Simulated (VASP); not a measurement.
# MoRu (P4/mmm) in VASP: further runs

MoRu is run at these levels: PBE; tasks: relaxation of shape and atoms at fixed volume.

Program: VASP 6.6.1. These are calculated values, not measurements. Logs are shortened: lines on timing, memory, paths and dates and some standing lists are left out, and cuts for length are marked.

## Step 1: The cell of the first run

It takes space group P4/mmm (No. 123, tetragonal). The conventional cell has a = 2.715 Å, b = 2.715 Å, c = 3.775 Å, α = 90.00°, β = 90.00°, γ = 90.00°. Within 3.5 Å of Mo (site symmetry 4/mmm) lie 8 Ru at 2.69 Å and 4 Mo at 2.71 Å. Ru (site symmetry 4/mmm) has 8 Mo at 2.69 Å and 4 Ru at 2.71 Å within 3.5 Å.

## Step 2: Relaxation of shape and atoms at fixed volume, PBE (13.91 Å³/atom)

Input file INCAR:

```
PREC = Accurate ; ENCUT = 500
EDIFF = 1E-7 ; ISMEAR = 0
SIGMA = 0.1 ; LREAL = F
LASPH = T ; NELM = 120
ALGO = Normal ; ISIF = 4
LWAVE = F ; LCHARG = F
GGA = PE ; IBRION = 2
NSW = 50 ; EDIFFG = -0.01
GGA_COMPAT = F ; NELMIN = 4
```

Input file KPOINTS:

```
regular mesh
0
Gamma
  20 20 14
```

Input file POSCAR:

```
MoRu
1.0
    2.7149428846      0.0000000000      0.0000000000
    0.0000000000      2.7149428846      0.0000000000
    0.0000000000      0.0000000000      3.7747387728
Mo Ru
1 1
Direct
    0.5000000000      0.5000000000      0.0000000000
    0.0000000000      0.0000000000      0.5000000000
```

Potentials or basis: VASP PAW PBE potentials, release 64 (Mo_sv, Ru_pv).

On the command line:

```
$ cat potpaw_PBE.64/Mo_sv/POTCAR potpaw_PBE.64/Ru_pv/POTCAR > POTCAR
$ mpirun -np 1 vasp_std > vasp.out
```

OUTCAR:

```text
PREC = Accurate
   ENCUT = 500
   EDIFF = 1E-7
   ISMEAR = 0
   LREAL = F
   LASPH = T
   NELM = 120
   ISIF = 4
   GGA = PE
   IBRION = 2
   NSW = 50
   EDIFFG = -0.01
   NELMIN = 4

 ion  position               nearest neighbor table
   1  0.500  0.500  0.000-   2 2.69   2 2.69   2 2.69   2 2.69   2 2.69   2 2.69   2 2.69   2 2.69

   2  0.000  0.000  0.500-   1 2.69   1 2.69   1 2.69   1 2.69   1 2.69   1 2.69   1 2.69   1 2.69

  LATTYP: Found a simple tetragonal cell.
 ALAT       =     2.7149428846
 C/A-ratio  =     1.3903566054

  Lattice vectors:

 A1 = (   2.7149428846,   0.0000000000,   0.0000000000)
 A2 = (   0.0000000000,   2.7149428846,   0.0000000000)
 A3 = (   0.0000000000,   0.0000000000,   3.7747387728)

Analysis of symmetry for initial positions (statically):
=====================================================================
 Subroutine PRICEL returns:
 Original cell was already a primitive cell.

 Routine SETGRP: Setting up the symmetry group for a
 simple tetragonal supercell.

 Subroutine GETGRP returns: Found 16 space group operations
 (whereof 16 operations were pure point group operations)
 out of a pool of 16 trial point group operations.

The static configuration has the point symmetry D_4h.

Analysis of symmetry for dynamics (positions and initial velocities):
=====================================================================
 Subroutine PRICEL returns:
 Original cell was already a primitive cell.

 Routine SETGRP: Setting up the symmetry group for a
 simple tetragonal supercell.

 Subroutine GETGRP returns: Found 16 space group operations
 (whereof 16 operations were pure point group operations)
 out of a pool of 16 trial point group operations.

The dynamic configuration has the point symmetry D_4h.

 Subroutine INISYM returns: Found 16 space group operations
 (whereof 16 operations are pure point group operations),
 and found     1 'primitive' translations

----------------------------------------------------------------------------------------

                                     Primitive cell

  volume of cell :      27.8233

  direct lattice vectors                    reciprocal lattice vectors
     2.714942885  0.000000000  0.000000000     0.368331874  0.000000000  0.000000000
     0.000000000  2.714942885  0.000000000     0.000000000  0.368331874  0.000000000
     0.000000000  0.000000000  3.774738773     0.000000000  0.000000000  0.264918994

  length of vectors
     2.714942885  2.714942885  3.774738773     0.368331874  0.368331874  0.264918994

  position of ions in fractional coordinates (direct lattice)
     0.500000000  0.500000000  0.000000000
     0.000000000  0.000000000  0.500000000

  ion indices of the primitive-cell ions
   primitive index   ion index
                 1           1
                 2           2

----------------------------------------------------------------------------------------

 KPOINTS: regular mesh

Automatic generation of k-mesh.
 Grid dimensions read from file:
 generate k-points for:   20   20   14

 Generating k-lattice:

  Cartesian coordinates                     Fractional coordinates (reciprocal lattice)
     0.018416594  0.000000000  0.000000000     0.050000000  0.000000000  0.000000000
     0.000000000  0.018416594  0.000000000     0.000000000  0.050000000  0.000000000
     0.000000000  0.000000000  0.018922785     0.000000000  0.000000000  0.071428571

[... 52 lines left out ...]
   LSORBIT =      F    spin-orbit coupling
   LASPH  =      T    aspherical Exc in radial PAW
   ENCUT  =  500.0 eV  36.75 Ry    6.06 a.u.   4.95  4.95  6.88*2*pi/ulx,y,z
   NELM   =    120;   NELMIN=  4; NELMDL= -5     # of ELM steps
   EDIFF  = 0.1E-06   stopping-criterion for ELM
   LREAL  =      F    real-space projection
   EDIFFG = -.1E-01   stopping-criterion for IOM
   NSW    =     50    number of steps for IOM
   IBRION =      2    ionic relax: 0-MD 1-quasi-New 2-CG
   NFREE  =      1    steps in history (QN), initial steepest desc. (CG)
   ISIF   =      4    stress and relaxation
   ISYM   =      2    0-nonsym 1-usesym 2-fastsym
   POTIM  = 0.5000    time-step for ionic-motion
   TEBEG  =    0.0;   TEEND  =   0.0 temperature during run
   PSTRESS=    0.0 pullay stress
   NELECT =      28.0000    total number of electrons
   NUPDOWN=      -1.0000    fix difference up-down
   EMIN   =  10.00;   EMAX   =-10.00  energy-range for DOS
   EFERMI =   0.00;   METHOD = LEGACY
   ISMEAR =     0;   SIGMA  =   0.10  broadening in eV -4-tet -1-fermi 0-gaus
   EFERMI_NEDOS =   21; number of points for ismear=-14 and -15
   IALGO  =     38    algorithm
   IMIX   =      4    mixing-type and parameters
     AMIX     =   0.40;   BMIX     =  1.00
     AMIX_MAG =   1.60;   BMIX_MAG =  1.00
  volume/ion in A,a.u.               =      13.91        93.88
  Fermi-wavevector in a.u.,A,eV,Ry     =   1.640557  3.100204 36.619105  2.691428
  Thomas-Fermi vector in A             =   2.731175
   LORBIT       =      0    0 simple, 1 ext, 2 COOP (PROOUT), +10 PAW based schemes
   GGA     = PE    functional components
   LHFCALC =     F    Hartree Fock is set to
   AEXX    =    0.0000 exact exchange contribution
   IVDW    =     0    specifies the selected vdW correction
   LEPSILON=     F    determine dielectric tensor
   LRPA    =     F    only Hartree local field effects (RPA)
 conjugate gradient relaxation of ions
 non-spin polarized calculation
 Gauss-broadening in eV      SIGMA  =   0.10
  energy-cutoff  :      500.00
  volume of cell :       27.82
 maximum number of plane-waves:       724
 NGX is ok and might be reduce to    20
   NGX =  9   NGY =  9   NGZ = 13

--------------------------------------- Ionic step        1  -------------------------------------------

 number of electron      28.0000007 magnetization

 Free energy of the ion-electron system (eV)
  ---------------------------------------------------
  ext. energy  EPLUGINS =         0.00000000
  ---------------------------------------------------
  free energy    TOTEN  =       -19.94629472 eV

  energy without entropy =      -19.93559285  energy(sigma->0) =      -19.94094379

------------------------ aborting loop because EDIFF is reached ----------------------------------------

  FORCE on cell =-STRESS in cart. coord.  units (eV):
  Direction    XX          YY          ZZ          XY          YZ          ZX
  --------------------------------------------------------------------------------------
  -------------------------------------------------------------------------------------
  Total        3.4839489      3.4839489      3.5156205      0.0000000     -0.0000000      0.0000000
  in kB      200.6199263    200.6199263    202.4437031      0.0000000     -0.0000000      0.0000000
  external PRESSURE =     201.2278519 kB  Pullay stress =       0.0000000 kB

 VOLUME and BASIS-vectors are now :
 -----------------------------------------------------------------------------
  energy-cutoff  :      500.00
  volume of cell :       27.82
      direct lattice vectors                 reciprocal lattice vectors
     2.714942885  0.000000000  0.000000000     0.368331874  0.000000000  0.000000000
     0.000000000  2.714942885  0.000000000     0.000000000  0.368331874  0.000000000
     0.000000000  0.000000000  3.774738773     0.000000000  0.000000000  0.264918994

 POSITION                                       TOTAL-FORCE (eV/Angst)
 -----------------------------------------------------------------------------------
      1.35747      1.35747      0.00000         0.000000      0.000000      0.000000
      0.00000      0.00000      1.88737         0.000000      0.000000      0.000000
 -----------------------------------------------------------------------------------
    total drift:                               -0.000000      0.000000     -0.000000

  FREE ENERGIE OF THE ION-ELECTRON SYSTEM (eV)
  ---------------------------------------------------
  free  energy   TOTEN  =       -19.9462947213 eV

  energy  without entropy=      -19.9355928500  energy(sigma->0) =      -19.94094379

--------------------------------------- Ionic step        2  -------------------------------------------

 number of electron      28.0000007 magnetization

 Free energy of the ion-electron system (eV)
  ---------------------------------------------------
  ext. energy  EPLUGINS =         0.00000000
  ---------------------------------------------------
  free energy    TOTEN  =       -19.94630425 eV

  energy without entropy =      -19.93561606  energy(sigma->0) =      -19.94096015

 E-fermi :  13.2328     XC(G=0): -14.0095

 val. band max:       13.2286430883   @ k =   0.0500   0.0000   0.2857
 cond. band min:      13.2355183381   @ k =   0.3000   0.2000   0.4286
 fundamental gap:      0.0068752498
 Fermi energy:        13.2327821577

 k-point     1 :       0.0000    0.0000    0.0000
  band No.  band energies     occupation
      1     -47.6421      2.00000
      2     -29.4049      2.00000
      3     -29.0707      2.00000
      4     -29.0707      2.00000
      5     -21.7105      2.00000
      6     -21.1889      2.00000
[... 481 lines left out ...]
      5     -21.6926      2.00000
      6     -21.5534      2.00000
[... 10 lines left out ...]
     17      15.2140      0.00000
     18      16.9392      0.00000

 [... further k-points ...]

------------------------ aborting loop because EDIFF is reached ----------------------------------------

  FORCE on cell =-STRESS in cart. coord.  units (eV):
  Direction    XX          YY          ZZ          XY          YZ          ZX
  --------------------------------------------------------------------------------------
  -------------------------------------------------------------------------------------
  Total        3.4906007      3.4906007      3.4990001      0.0000000      0.0000000      0.0000000
  in kB      201.0029616    201.0029616    201.4866359      0.0000000      0.0000000      0.0000000
  external PRESSURE =     201.1641864 kB  Pullay stress =       0.0000000 kB

 VOLUME and BASIS-vectors are now :
 -----------------------------------------------------------------------------
  energy-cutoff  :      500.00
  volume of cell :       27.82
      direct lattice vectors                 reciprocal lattice vectors
     2.714251691  0.000000000  0.000000000     0.368425671  0.000000000  0.000000000
     0.000000000  2.714251691 -0.000000000    -0.000000000  0.368425671  0.000000000
     0.000000000 -0.000000000  3.776661517    -0.000000000  0.000000000  0.264784121

 POSITION                                       TOTAL-FORCE (eV/Angst)
 -----------------------------------------------------------------------------------
      1.35713      1.35713      0.00000         0.000000      0.000000      0.000000
      0.00000     -0.00000      1.88833         0.000000     -0.000000      0.000000
 -----------------------------------------------------------------------------------
    total drift:                               -0.000000      0.000000     -0.000000

  FREE ENERGIE OF THE ION-ELECTRON SYSTEM (eV)
  ---------------------------------------------------
  free  energy   TOTEN  =       -19.9463042457 eV

  energy  without entropy=      -19.9356160626  energy(sigma->0) =      -19.94096015

 reached required accuracy - stopping structural energy minimisation
```

Run time: 7.1 min. Hardware: 1 thread of Oxide Virtual Turin-like, shared host; peak memory 0.32 GiB.

What came out:

- Free energy: -19.9463 eV
- Energy gained by relaxing: 0.0 meV/atom
- Ionic steps: 2
- Pressure after relaxing: 20.1 GPa
- Band gap on the k mesh: zero (bands 14 and 15 overlap by 5.01 eV)

Final structure:
```
CELL_PARAMETERS angstrom
2.71425 0.00000 0.00000
0.00000 2.71425 0.00000
0.00000 0.00000 3.77666
ATOMIC_POSITIONS crystal
Mo 0.50000 0.50000 0.00000
Ru 0.00000 0.00000 0.50000
```

## Step 3: Relaxation of shape and atoms at fixed volume, PBE (14.36 Å³/atom)

This run uses another cell than the first one, of 14.36 Å³/atom.

Input file INCAR:

```
SYSTEM = MoRu
PREC = Accurate
ENCUT = 500
EDIFF = 1E-7
ISMEAR = 0
SIGMA = 0.1
LREAL = .FALSE.
LASPH = .TRUE.
NELM = 120
ALGO = Normal
ISIF = 4
LWAVE = .FALSE.
LCHARG = .FALSE.
GGA = PE
IBRION = 2
NSW = 50
EDIFFG = -0.01
GGA_COMPAT = .FALSE.
NELMIN = 4
```

Input file KPOINTS:

```
regular mesh
0
G
  20 20 14
  0 0 0
```

Input file POSCAR:

```
MoRu
1.0
    2.7448338841      0.0000000000      0.0000000000
    0.0000000000      2.7448338841      0.0000000000
    0.0000000000      0.0000000000      3.8108341228
Mo Ru
1 1
Direct
    0.5000000000      0.5000000000      0.0000000000
    0.0000000000      0.0000000000      0.5000000000
```

Potentials or basis: VASP PAW PBE potentials, release 64 (Mo_sv, Ru_pv).

On the command line:

```
$ cat potpaw_PBE.64/Mo_sv/POTCAR potpaw_PBE.64/Ru_pv/POTCAR > POTCAR
$ mpirun -np 1 vasp_std > vasp.out
```

Run time: 5.1 min. Hardware: 1 thread of Oxide Virtual Turin-like, shared host; peak memory 0.33 GiB.

Results (log left out):

```yaml
Free_energy: -20.0277 eV
Energy_gained_by_relaxing: 0.0 meV/atom
Ionic_steps: 2
Pressure_after_relaxing: 9.4 GPa
Band_gap_on_the_k_mesh: zero (bands 14 and 15 overlap by 4.79 eV)
```

Final structure:
```
Mo Ru
1.0
     2.74406    0.00000    0.00000
     0.00000    2.74406    0.00000
     0.00000    0.00000    3.81298
Mo Ru
1 1
Cartesian
  1.3720 1.3720 0.0000
  0.0000 0.0000 1.9065
```

Levels at points of the mesh, in eV from the Fermi level:
| k point | band 12 | band 13 | band 14 | band 15 | band 16 | band 17 |
| --- | --- | --- | --- | --- | --- | --- |
| (0.00, 0.00, 0.00) | -1.87 | -1.49 | 0.41 | 1.10 | 3.53 | 3.82 |
| (0.50, 0.00, 0.00) | -2.39 | -2.16 | -1.06 | -0.21 | 0.39 | 1.77 |
| (0.50, 0.50, 0.00) | 2.20 | 2.33 | 3.60 | 3.73 | 3.73 | 3.92 |
| (0.00, 0.00, 0.50) | -1.06 | -0.56 | -0.56 | 0.16 | 0.75 | 1.11 |
| (0.50, 0.00, 0.50) | -1.99 | -1.29 | 1.29 | 1.60 | 2.20 | 2.99 |
| (0.50, 0.50, 0.50) | -2.40 | -2.40 | -0.42 | 1.49 | 2.21 | 4.95 |
